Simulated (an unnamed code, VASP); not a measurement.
# Cross-check of H23C11 (amorphous polyisobutylene at 460 K) between VASP and the unnamed code, part 2 of 2

Wanted: the spread between two codes on one cell, functional and k mesh. Of the first pair: The structure shown is the start of the unnamed-code relaxation below; VASP solves that cell, so the two are compared at the walk's first step.

VASP 6.6.1 and the unnamed code.

So far. Step 3 (VASP: single point, LDA, start cell, pair 1): The run ends at a pressure of -3.00 GPa, with forces up to 0.31 eV/Å.

### 4. Side by side

Known differences besides the potentials themselves: the two LDA forms differ slightly; fixed occupations in the unnamed code, narrow Gaussian smearing in VASP; the cutoff is 420 eV in the unnamed code and 520 eV in VASP (PREC = Accurate, projectors in real space); VASP's log shows a relativistic correction to its local exchange, the unnamed code's none. Total energies have different zeros and are not compared.

Forces on 10 of the 136 atoms, those with the largest forces and the largest differences (eV/Å; atoms numbered as in POSCAR):

| atom | unnamed code x, y, z | VASP x, y, z |
| --- | --- | --- |
| H45 | 0.157, -0.011, 0.315 | 0.136, -0.008, 0.273 |
| H46 | 0.241, -0.111, -0.224 | 0.208, -0.094, -0.193 |
| H50 | -0.168, -0.054, -0.312 | -0.146, -0.046, -0.269 |
| H51 | 0.281, 0.205, -0.078 | 0.242, 0.177, -0.068 |
| H52 | 0.129, -0.307, 0.093 | 0.111, -0.263, 0.080 |
| H53 | -0.198, 0.005, -0.282 | -0.169, 0.003, -0.242 |
| H61 | -0.082, -0.076, -0.326 | -0.071, -0.065, -0.278 |
| H65 | -0.219, 0.184, 0.150 | -0.184, 0.154, 0.124 |
| H110 | -0.195, -0.116, 0.243 | -0.163, -0.097, 0.204 |
| H127 | -0.086, 0.304, 0.098 | -0.073, 0.255, 0.081 |

The forces differ by 24 meV/Å r.m.s., which is 17.6 % of the r.m.s. force of 0.136 eV/Å (both taken over all components).

### 5. The unnamed code: relaxation, LDA

This run makes the geometry at which the two programs are then compared.

The structure compared here is the end of the unnamed-code relaxation.

This is the run of step 2 again, met here at its other cell.

### 6. VASP: single point, LDA, relaxed atoms in a fixed cell, pair 2

The same cell, functional (in two slightly different forms) and mesh now go to VASP, with its own data sets.

Input file INCAR:

```
SYSTEM = H23C11
PREC = Accurate
ENCUT = 600
EDIFF = 1E-06
NELM = 120
ISMEAR = 0
SIGMA = 0.01
LREAL = Auto
ALGO = Normal
GGA = CA
NBANDS = 229
LORBIT = 11
LWAVE = .FALSE.
LCHARG = .FALSE.
ISIF = 2
LASPH = .TRUE.
GGA_COMPAT = .FALSE.
EFERMI = MIDGAP
```

Input file POSCAR:

```
H23C11
1.0
   10.3363000000     -0.2925100000     -0.3048400000
   -0.2925100000     10.4055400000      0.0704700000
   -0.3048400000      0.0704700000     10.3339900000
C H
44 92
Direct
    0.7880400000      0.6621200000      0.9643700000
    0.9172400000      0.7368400000      0.9764300000
    0.9899800000      0.7328100000      0.1095100000
    0.9044900000      0.7850800000      0.2091100000
    0.1102600000      0.8224900000      0.1061400000
    0.0193600000      0.5967900000      0.1565200000
    0.1157100000      0.5113200000      0.0975700000
    0.0885400000      0.4918200000      0.9527400000
    0.2552100000      0.5655000000      0.1164600000
    0.1159400000      0.3815100000      0.1716800000
    0.9941600000      0.2948000000      0.1962400000
    0.9058200000      0.2813700000      0.0741100000
    0.0435800000      0.1621300000      0.2272700000
    0.9320700000      0.3429200000      0.3177000000
    0.7916900000      0.3082200000      0.3487300000
    0.6962200000      0.3655600000      0.2491700000
    0.7602000000      0.1641000000      0.3547900000
    0.7620800000      0.3720500000      0.4764300000
    0.8455300000      0.3674200000      0.6038000000
    0.9642800000      0.4608600000      0.6049800000
    0.8869400000      0.2340000000      0.6402400000
    0.7604800000      0.4100000000      0.7085300000
    0.6096000000      0.9448700000      0.9746300000
    0.5875900000      0.0868500000      0.9710200000
    0.4460800000      0.1240900000      0.9592100000
    0.4485400000      0.2692900000      0.9697400000
    0.3778300000      0.0650100000      0.0738800000
    0.3875800000      0.0725400000      0.8288300000
    0.2586600000      0.1134700000      0.7658900000
    0.1508900000      0.0999100000      0.8597600000
[... 100 atom lines left out ...]
    0.7925500000      0.7263900000      0.6474200000
    0.7626700000      0.6587000000      0.4901100000
    0.8397100000      0.8155400000      0.5073900000
    0.6704500000      0.9184800000      0.7092200000
    0.5628900000      0.9921900000      0.5934500000
    0.7307600000      0.9926500000      0.5667500000
```

Input file KPOINTS:

```
Automatic mesh
0
Gamma
1 1 1
0 0 0
```

PAW data sets: C and H (LDA family, release 64).

Started as:

```sh
> export OMP_NUM_THREADS=3
> mpirun -np 1 vasp_gam
```

Numbers of over 12 decimals in the logs are rounded to 6 here.

What it wrote:

```text
[... set-up lines as in an earlier step ...]
 entering main loop
       N       E                     dE             d eps       ncg     rms          rms(c)
DAV:   1     0.157945225218E+04    0.15795E+04   -0.14438E+05   466   0.120E+03
DAV:   2    -0.661624203343E+03   -0.22411E+04   -0.21055E+04   596   0.258E+02
DAV:   3    -0.863689335285E+03   -0.20207E+03   -0.20031E+03   596   0.762E+01
DAV:   4    -0.868918949861E+03   -0.52296E+01   -0.52151E+01   580   0.142E+01
[...]
DAV:  17    -0.783484095728E+03   -0.18543E-05   -0.26693E-05   588   0.147E-02    0.490E-03
DAV:  18    -0.783484096933E+03   -0.12051E-05   -0.10019E-05   564   0.658E-03    0.349E-03
DAV:  19    -0.783484096770E+03    0.16382E-06   -0.66268E-07   404   0.235E-03
   1 F= -.78348410E+03 E0= -.78348410E+03  d E =0.000000E+00
```

From OUTCAR (step 6):

```text
  FREE ENERGIE OF THE ION-ELECTRON SYSTEM (eV)
  ---------------------------------------------------
  free  energy   TOTEN  =      -783.4840967696 eV

  energy  without entropy=     -783.4840967696  energy(sigma->0) =     -783.48409677
```

The run ends at a pressure of -0.05 GPa, with forces up to 0.053 eV/Å.

### 7. Differences

What differs besides the data sets and the points named for the pairs above, as far as they apply: the cutoff is 420 eV in the unnamed code and 600 eV in VASP (PREC = Accurate, projectors in real space). Total energies have different zeros and are not compared.

Both answers:

| quantity | unnamed code | VASP | difference |
| --- | --- | --- | --- |
| pressure (GPa) | -0.19 | -0.05 | -0.14 |
| gap on the k mesh (eV) | 5.130 | 5.130 | 0.000 |

Forces on 9 of the 136 atoms, those with the largest forces and the largest differences (eV/Å; atoms numbered as in POSCAR):

| atom | unnamed code x, y, z | VASP x, y, z |
| --- | --- | --- |
| H47 | 0.004, -0.006, -0.002 | 0.007, -0.049, 0.006 |
| H57 | 0.005, 0.002, -0.008 | 0.016, 0.005, 0.039 |
| H59 | 0.000, 0.008, 0.003 | 0.013, 0.044, -0.021 |
| H103 | -0.007, 0.003, 0.020 | -0.009, -0.043, 0.025 |
| H110 | 0.002, -0.002, 0.005 | 0.031, 0.015, -0.030 |
| H111 | -0.003, 0.003, -0.001 | -0.044, 0.018, -0.013 |
| H119 | -0.007, -0.006, -0.014 | 0.011, 0.021, -0.047 |
| H127 | 0.000, -0.002, -0.002 | 0.013, -0.046, -0.016 |
| H133 | 0.005, 0.000, 0.001 | 0.039, 0.028, -0.016 |

The forces differ by 22 meV/Å r.m.s., where the r.m.s. force is 0.006 eV/Å in the unnamed code and 0.021 eV/Å in VASP: the atoms lie near their places of rest in the unnamed code, so a percentage would say little (all taken over all components). A gap on the mesh is an upper bound, since the band edges may lie between its points.

### 8. Outcome

- r.m.s. force difference (single point, LDA, start cell, pair 1): 24 meV/Å
- r.m.s. force difference (single point, LDA, relaxed atoms in a fixed cell, pair 2): 22 meV/Å

In words: The r.m.s. force difference is 24 meV/Å (single point, LDA, start cell, pair 1), beyond the 12 meV/Å picked in this series as the mark of a large difference. What causes the difference of the single point, LDA, start cell, pair 1 pair stays open here. What causes the difference of the single point, LDA, relaxed atoms in a fixed cell, pair 2 pair stays open here. How closely two codes agree says nothing of how well the functional describes the real material.

[Lines on the potential files, build, host, timing and source positions are cut from VASP's logs without a mark.]

[Logs are printed without paths, hosts, clocks, repeated set-up lines and the standing remarks that a program may print on its own settings, such as how far it seeks lower states.]

[Hosts, paths, dates, database ids (printed as entryN), source tags and the programs' standing remarks are cut or masked in the printed files.]

[VASP runs that did not converge can be left out without a line of their own.]
